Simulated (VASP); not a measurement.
A cell of Pt (fcc) near equilibrium:

```yaml
crystal:
  lattice:
    - [0.00000, 1.98298, 1.98298]
    - [1.98298, 0.00000, 1.98298]
    - [1.98298, 1.98298, 0.00000]
  atoms:
    - { symbol: Pt, position: [0.00000, 0.00000, 0.00000] }
```

These are PBE GGA, VASP's PBE PAW potentials (set 64) (plane waves; VASP) values and carry that method's errors.

```tsv
run	ΔE (meV/atom)	σxx	σyy	σzz	largest shear component, with its sign (GPa)	largest force (eV/Å)
as it is	0.0	0.08	0.08	0.08	0.00	0.000
after one change	1.1	-2.53	-2.00	-2.53	0.00	0.000
```
Stress is in GPa, positive when the cell is compressed.

### Question
Which change was made?
A. biaxial strain of +0.5 % in the xz plane
B. isotropic strain of -4.0 %
C. isotropic strain of +4.0 %
D. isotropic strain of -2.0 %

### Answer
A, biaxial strain of +0.5 % in the xz plane

The compound is Pt in the fcc structure.
